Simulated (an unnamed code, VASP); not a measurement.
# MnS2 (2H MnS2 monolayer): VASP beside the unnamed code, part 2 of 2

One calculation is typed for both programs; each brings its own data sets. How far apart do they land? Of the first pair: The structure shown is the end of the unnamed-code relaxation below.

VASP 6.6.1 and the unnamed code.

So far: Set-up; the unnamed code: relaxation, PBE.

### 3. VASP: single point, PBE, cell relaxed in part, pair 1

Level of this step: VASP Kohn-Sham DFT of a periodic cell, PBE, VASP PAW PBE potentials, recommended, spin-polarised from a ferromagnetic start (one magnetic atom a cell); plane waves and PAW (Mn_pv, S) (VASP).

The same cell, functional, mesh and smearing now go to VASP, with its own data sets.

Lines of VASP's logs that name or quote its potential files are left out.

INCAR reads:

```
ALGO     = Normal         # electronic algorithm
EDIFF    = 1E-6           # SCF threshold, eV
ENCUT    = 520            # plane-wave cutoff, eV
GGA      = PE             # functional
ISIF     = 2              # what is computed and relaxed
ISMEAR   = -1             # smearing method
ISPIN    = 2              # spin polarisation
LASPH    = T              # aspherical terms in the spheres
LCHARG   = F              # write CHGCAR
LMAXMIX  = 4              # l up to which the mixer works
LORBIT   = 11             # projections on sites
LREAL    = F              # projectors in reciprocal space
LWAVE    = F              # write WAVECAR
MAGMOM   = 4 0 0          # initial moments
NBANDS   = 24             # bands
NELM     = 150            # most SCF steps
PREC     = Accurate       # precision mode
SIGMA    = 0.05           # smearing width, eV
```

POSCAR reads:

```
MnS2
1.0
    3.0831626029      0.0000000000      0.0000000000
   -1.5415813015      2.6700971381      0.0000000000
    0.0000000000      0.0000000000     16.1600000000
Mn S
1 2
Direct
    0.0000000000      0.0000000000      0.5000000000
    0.3333333333      0.6666666667      0.5879092054
    0.3333333333      0.6666666667      0.4120907946
```

KPOINTS reads:

```
k-points
0
Gamma
  9 9 1
```

Potentials, in the order of the species: Mn_pv and S (PBE family, release 64).

Started as:

```
> mpirun -np 1 vasp_std > vasp.out
```

Numbers of over 12 decimals in the logs are rounded to 6 here.

Output:

```text
[banner, memory and clock lines left out]
POSCAR found type information on POSCAR MnS
 POSCAR found :  2 types and       3 ions
 LDA part: xc-table for (Slater+PW92), standard interpolation
 POSCAR, INCAR and KPOINTS ok, starting setup
 FFT: planning ... GRIDC
 FFT: planning ... GRID_SOFT
 FFT: planning ... GRID
 WAVECAR not read
 entering main loop
N       E                     dE             d eps       ncg     rms          rms(c)
DAV:   1     0.169101666976E+03    0.16910E+03   -0.12658E+04  1344   0.869E+02
DAV:   2    -0.482131859485E+01   -0.17392E+03   -0.16517E+03  1328   0.228E+02
DAV:   3    -0.201446963459E+02   -0.15323E+02   -0.15145E+02  1496   0.671E+01
DAV:   4    -0.205106000085E+02   -0.36590E+00   -0.36566E+00  1424   0.116E+01
DAV:   5    -0.205201314115E+02   -0.95314E-02   -0.95309E-02  1528   0.188E+00    0.241E+01
DAV:   6    -0.264277170589E+02   -0.59076E+01   -0.10587E+02  1376   0.629E+01    0.367E+01
DAV:   7    -0.176925834127E+02    0.87351E+01   -0.64262E+01  1296   0.637E+01    0.924E+00
DAV:   8    -0.165518857340E+02    0.11407E+01   -0.41396E+00  1304   0.115E+01    0.494E+00
DAV:   9    -0.163156941599E+02    0.23619E+00   -0.43507E-01  1480   0.362E+00    0.312E+00
DAV:  10    -0.166718222922E+02   -0.35613E+00   -0.14165E-01  1296   0.277E+00    0.174E+00
DAV:  11    -0.175190106154E+02   -0.84719E+00   -0.36715E-01  1320   0.230E+00    0.101E+00
DAV:  12    -0.180296388386E+02   -0.51063E+00   -0.20765E-01  1240   0.167E+00    0.694E-01
DAV:  13    -0.184858712430E+02   -0.45623E+00   -0.27234E-01  1280   0.168E+00    0.335E-01
DAV:  14    -0.185938726725E+02   -0.10800E+00   -0.36890E-02  1384   0.692E-01    0.233E-01
[...]
DAV:  20    -0.186255774496E+02   -0.48215E-03   -0.85627E-05  1248   0.302E-02    0.592E-03
DAV:  21    -0.186257205049E+02   -0.14306E-03   -0.20247E-05  1248   0.164E-02    0.378E-03
DAV:  22    -0.186257480152E+02   -0.27510E-04   -0.29657E-06  1184   0.887E-03    0.198E-03
DAV:  23    -0.186257781109E+02   -0.30096E-04   -0.51954E-06  1256   0.102E-02    0.153E-03
DAV:  24    -0.186257838472E+02   -0.57363E-05   -0.13373E-06  1184   0.577E-03    0.972E-04
DAV:  25    -0.186257888642E+02   -0.50170E-05   -0.52590E-07  1072   0.316E-03    0.768E-04
DAV:  26    -0.186257918051E+02   -0.29409E-05   -0.40778E-07  1016   0.354E-03    0.486E-04
DAV:  27    -0.186257921361E+02   -0.33092E-06   -0.14938E-07   960   0.263E-03
   1 F= -.18625792E+02 E0= -.18617770E+02  d E =-.160441E-01  mag=     1.0003
```

OUTCAR, selected parts (step 3):

```text
 ion  position               nearest neighbor table
   1  0.000  0.000  0.500-   2 2.28   3 2.28   2 2.28   3 2.28   2 2.28   3 2.28
   2  0.333  0.667  0.588-   1 2.28   1 2.28   1 2.28
   3  0.333  0.667  0.412-   1 2.28   1 2.28   1 2.28

The overall configuration has the point symmetry D_3h.

----------------------------------------------------------------------------------------

  volume of cell :     133.0347

  direct lattice vectors                    reciprocal lattice vectors
     3.083162603  0.000000000  0.000000000     0.324342284  0.187259105  0.000000000
    -1.541581301  2.670097138  0.000000000     0.000000000  0.374518210  0.000000000
     0.000000000  0.000000000 16.160000000     0.000000000  0.000000000  0.061881188

 Following reciprocal coordinates:
            Coordinates               Weight
  0.000000  0.000000  0.000000      1.000000
  0.111111  0.000000  0.000000      6.000000
  0.222222  0.000000  0.000000      6.000000
  0.333333  0.000000  0.000000      6.000000
  0.444444  0.000000  0.000000      6.000000
  0.111111  0.111111  0.000000      6.000000
  0.222222  0.111111  0.000000     12.000000
  0.333333  0.111111  0.000000     12.000000
  0.444444  0.111111  0.000000      6.000000
  0.222222  0.222222  0.000000      6.000000
  0.333333  0.222222  0.000000     12.000000
  0.333333  0.333333  0.000000      2.000000
   k-points           NKPTS =     12   k-points in BZ     NKDIM =     12   number of bands    NBANDS=     24
[...]
band No.  band energies     occupation
      1     -48.6995      1.00000
      2     -48.6829      1.00000
      3     -48.6466      1.00000
      4     -14.2987      1.00000
      5     -13.2785      1.00000
      6      -7.6037      1.00000
      7      -6.4184      1.00000
      8      -5.3740      1.00000
      9      -4.1178      1.00000
     10      -2.9296      1.00000
     11      -2.7477      1.00000
     12      -1.9788      1.00000
     13      -0.2473      0.00000
     14       0.0940      0.00000
     15       1.4740      0.00000
     16       1.6752      0.00000
     17       4.1311      0.00000
     18       6.1957      0.00000
     19       6.4127      0.00000
     20       7.0250      0.00000
     21       7.7377      0.00000
     22       8.8431      0.00000
     23       9.0337      0.00000
     24       9.7803      0.00000

 k-point     6 :       0.1111    0.1111    0.0000
  band No.  band energies     occupation
      1     -48.6906      1.00000
      2     -48.6523      1.00000
      3     -48.6360      1.00000
      4     -15.7754      1.00000
      5     -14.3745      1.00000
      6      -6.6084      1.00000
      7      -4.6826      1.00000
      8      -4.0044      1.00000
      9      -3.5218      1.00000
     10      -3.3479      1.00000
     11      -2.4087      1.00000
     12      -1.4426      0.99999
     13       0.3028      0.00000
     14       0.4164      0.00000
     15       0.6007      0.00000
     16       1.3661      0.00000
     17       4.4731      0.00000
     18       4.9216      0.00000
     19       6.0242      0.00000
     20       7.4803      0.00000
     21       7.8725      0.00000
     22       8.2995      0.00000
     23       9.0762      0.00000
     24       9.2032      0.00000

 k-point     7 :       0.2222    0.1111    0.0000
  band No.  band energies     occupation
      1     -48.6868      1.00000
      2     -48.6734      1.00000
      3     -48.6432      1.00000
      4     -15.1504      1.00000
      5     -13.9023      1.00000
      6      -6.3255      1.00000
      7      -5.5540      1.00000
      8      -4.9780      1.00000
      9      -4.0308      1.00000
     10      -3.3820      1.00000
     11      -2.5722      1.00000
     12      -1.7834      1.00000
     13       0.0442      0.00000
     14       0.2314      0.00000
     15       0.4419      0.00000
     16       1.5530      0.00000
     17       5.3000      0.00000
     18       5.8187      0.00000
     19       6.6093      0.00000
     20       7.1434      0.00000
     21       7.6674      0.00000
     22       8.1391      0.00000
     23       8.6038      0.00000
     24       9.5957      0.00000

 k-point     8 :       0.3333    0.1111    0.0000
  band No.  band energies     occupation
      1     -48.6918      1.00000
      2     -48.6835      1.00000
      3     -48.6497      1.00000
      4     -14.4677      1.00000
      5     -13.3937      1.00000
      6      -7.1080      1.00000
      7      -6.0407      1.00000
      8      -5.4220      1.00000
      9      -4.2759      1.00000
     10      -3.5367      1.00000
     11      -2.8392      1.00000
     12      -1.8122      1.00000
     13      -0.1221      0.00000
     14       0.1116      0.00000
     15       0.9420      0.00000
     16       1.6331      0.00000
     17       4.7906      0.00000
     18       6.8388      0.00000
     19       6.8883      0.00000
     20       7.4546      0.00000
     21       7.4615      0.00000
     22       8.4006      0.00000
     23       8.8431      0.00000
     24       8.9252      0.00000

------------------------ aborting loop because EDIFF is reached ----------------------------------------

  FORCE on cell =-STRESS in cart. coord.  units (eV):
  Direction    XX          YY          ZZ          XY          YZ          ZX
  --------------------------------------------------------------------------------------
  augment    63.37544    63.37547    62.44348     0.00003    -0.00000    -0.00000
  -------------------------------------------------------------------------------------
  Total       -0.1059154     -0.1059154     -0.1002553      0.0000000      0.0000000     -0.0000000
  in kB       -1.2755719     -1.2755719     -1.2074048      0.0000000      0.0000000     -0.0000000
  external PRESSURE =      -1.2528496 kB  Pullay stress =       0.0000000 kB

 VOLUME and BASIS-vectors are now :
 -----------------------------------------------------------------------------
  energy-cutoff  :      520.00
  volume of cell :      133.03
      direct lattice vectors                 reciprocal lattice vectors
     3.083162603  0.000000000  0.000000000     0.324342284  0.187259105  0.000000000
    -1.541581301  2.670097138  0.000000000     0.000000000  0.374518210  0.000000000
     0.000000000  0.000000000 16.160000000     0.000000000  0.000000000  0.061881188

 POSITION                                       TOTAL-FORCE (eV/Angst)
 -----------------------------------------------------------------------------------
      0.00000      0.00000      8.08000        -0.000000      0.000000      0.000000
     -0.00000      1.78006      9.50061        -0.000000     -0.000000     -0.027521
     -0.00000      1.78006      6.65939         0.000000     -0.000000      0.027521
 -----------------------------------------------------------------------------------
    total drift:                                0.000000     -0.000000     -0.000000

  FREE ENERGIE OF THE ION-ELECTRON SYSTEM (eV)
  ---------------------------------------------------
  free  energy   TOTEN  =       -18.6257921361 eV

  energy  without entropy=      -18.6097479954  energy(sigma->0) =      -18.61777007

 total charge
# of ion       s       p       d       tot
------------------------------------------
    1        0.327   6.370   5.202  11.898
    2        1.371   2.291   0.000   3.663
    3        1.371   2.291   0.000   3.663
--------------------------------------------------
tot          3.070  10.953   5.202  19.224

 magnetization (x)
# of ion       s       p       d       tot
------------------------------------------
    1        0.015   0.009   1.150   1.174
    2       -0.002  -0.066   0.000  -0.068
    3       -0.002  -0.066   0.000  -0.068
--------------------------------------------------
tot          0.011  -0.124   1.150   1.037

[... 4 further parts left out ...]
```

### 4. Comparison

Known differences besides the potentials themselves: the data sets hold 27 valence electrons in the unnamed code (on its PAW soft_1 files) and 25 in VASP; the cutoff is 420 eV in the unnamed code and 520 eV in VASP; the unnamed code's pressure holds a Pulay correction, VASP's none; site moments are counted in spheres of each program's own size. Total energies have different zeros and are not compared.

The two programs side by side:

| quantity | unnamed code | VASP | difference |
| --- | --- | --- | --- |
| pressure (GPa) | -0.03 | -0.13 | +0.10 |
| total moment (μB) | 1.00 | 1.00 | 0.00 |
| moment on Mn1 (μB) | 1.12 | 1.17 | -0.05 |
| moment on S2 (μB) | -0.07 | -0.07 | 0.00 |
| moment on S3 (μB) | -0.07 | -0.07 | 0.00 |

The largest component of a force difference here is 22 meV/Å. Where the cell holds vacuum, a pressure given here is an average over it and none of the material.

### 5. The unnamed code: relaxation, PBE

The two programs are compared at the cell with which this relaxation starts, whose forces are those of its first step.

The structure compared here is the start of the unnamed-code relaxation; VASP solves that cell, so the two are compared at the walk's first step.

This is the run of step 2 again, met here at its other cell.

### 6. VASP: single point, PBE, start cell, pair 2

The same cell, functional, mesh and smearing now go to VASP, with its own data sets.

INCAR reads:

```
PREC = Accurate ; ENCUT = 520
EDIFF = 1E-6 ; ISMEAR = -1
SIGMA = 0.05 ; LREAL = False
LASPH = True ; NELM = 150
ALGO = Normal ; ISIF = 2
LWAVE = False ; LCHARG = False
ISPIN = 2 ; MAGMOM = 4 0 0
LORBIT = 11 ; LMAXMIX = 4
GGA = PE ; NBANDS = 24
```

POSCAR reads:

```
MnS2
1.0
    3.0809786497      0.0000000000      0.0000000000
   -1.5404893249      2.6682057792      0.0000000000
    0.0000000000      0.0000000000     16.1600000000
Mn S
1 2
Direct
    0.0000000000      0.0000000000      0.5000000000
    0.3333333333      0.6666666667      0.5881029667
    0.3333333333      0.6666666667      0.4118970333
```

KPOINTS reads:

```
Automatic mesh
0
Gamma
  9 9 1
```

Started as:

```
> mpirun -np 1 vasp_std > vasp.out
```

Output:

```text
[... set-up lines as in an earlier step ...]
 entering main loop
N       E                     dE             d eps       ncg     rms          rms(c)
DAV:   1     0.165747778113E+03    0.16575E+03   -0.12546E+04  1336   0.861E+02
DAV:   2    -0.529865295002E+01   -0.17105E+03   -0.16292E+03  1352   0.226E+02
DAV:   3    -0.201603257402E+02   -0.14862E+02   -0.14697E+02  1504   0.658E+01
DAV:   4    -0.205107364180E+02   -0.35041E+00   -0.35017E+00  1400   0.113E+01
[...]
DAV:  25    -0.186256182166E+02   -0.50426E-05   -0.52517E-07  1072   0.305E-03    0.831E-04
DAV:  26    -0.186256210157E+02   -0.27991E-05   -0.38298E-07  1000   0.350E-03    0.481E-04
DAV:  27    -0.186256213858E+02   -0.37012E-06   -0.15607E-07   976   0.275E-03
   1 F= -.18625621E+02 E0= -.18617624E+02  d E =-.159938E-01  mag=     1.0003
```

Hardware: 1 MPI rank of an x86-64 processor (model not recorded), shared host.

Parts of OUTCAR (step 6):

```text
 POSITION                                       TOTAL-FORCE (eV/Angst)
 -----------------------------------------------------------------------------------
      0.00000      0.00000      8.08000        -0.000000      0.000000      0.000000
     -0.00000      1.77880      9.50374         0.000000     -0.000000     -0.064070
     -0.00000      1.77880      6.65626        -0.000000      0.000000      0.064070
 -----------------------------------------------------------------------------------
    total drift:                                0.000000     -0.000000     -0.000000

  FREE ENERGIE OF THE ION-ELECTRON SYSTEM (eV)
  ---------------------------------------------------
  free  energy   TOTEN  =       -18.6256213858 eV

  energy  without entropy=      -18.6096275975  energy(sigma->0) =      -18.61762449

 magnetization (x)
# of ion       s       p       d       tot
------------------------------------------
    1        0.015   0.008   1.151   1.175
    2       -0.002  -0.067   0.000  -0.069
    3       -0.002  -0.067   0.000  -0.069
--------------------------------------------------
tot          0.011  -0.125   1.151   1.037
```

### 7. Side by side

What differs besides the data sets and the points named for the pairs above, as far as they apply: the data sets hold 27 valence electrons in the unnamed code (on its PAW soft_1 files) and 25 in VASP. Total energies have different zeros and are not compared.

Forces (eV/Å; atoms numbered as in POSCAR):

```
atom       unnamed x, y, z          VASP x, y, z
 Mn1   0.000, 0.000, 0.000   0.000, 0.000, 0.000
  S2  0.000, 0.000, -0.042  0.000, 0.000, -0.064
  S3   0.000, 0.000, 0.042   0.000, 0.000, 0.064
```

The forces differ by 10 meV/Å r.m.s., which is 34.1 % of the r.m.s. force of 0.030 eV/Å (both taken over all components). Moments aren't recorded for both runs of this pair, so they may hold unlike magnetic states. Where the cell holds vacuum, a pressure given here is an average over it and none of the material.

### 8. Results

- difference in total moment (single point, PBE, cell relaxed in part, pair 1): -5.0e-5 μB
- r.m.s. force difference (single point, PBE, cell relaxed in part, pair 1): 10 meV/Å
- r.m.s. force difference (single point, PBE, start cell, pair 2): 10 meV/Å

The r.m.s. force difference is 10 meV/Å (single point, PBE, cell relaxed in part, pair 1), within the 12 meV/Å picked in this series as the mark of a large difference. The data sets hold unlike numbers of valence electrons (27 in the unnamed code and 25 in VASP), so part of the differences may come from the potentials. Such differences can come from data sets, numerical settings and the points named under the comparisons, not from the functional's error against experiment.

[Lines on the potential files, build, host, timing and source positions are cut from VASP's logs without a mark.]

[Logs are printed without paths, hosts, clocks, repeated set-up lines and the standing remarks that a program may print on its own settings, such as how far it seeks lower states.]

[Hosts, paths, dates, database ids (printed as entryN), source tags and the programs' standing remarks are cut or masked in the printed files.]

[VASP runs that did not converge can be left out without a line of their own.]
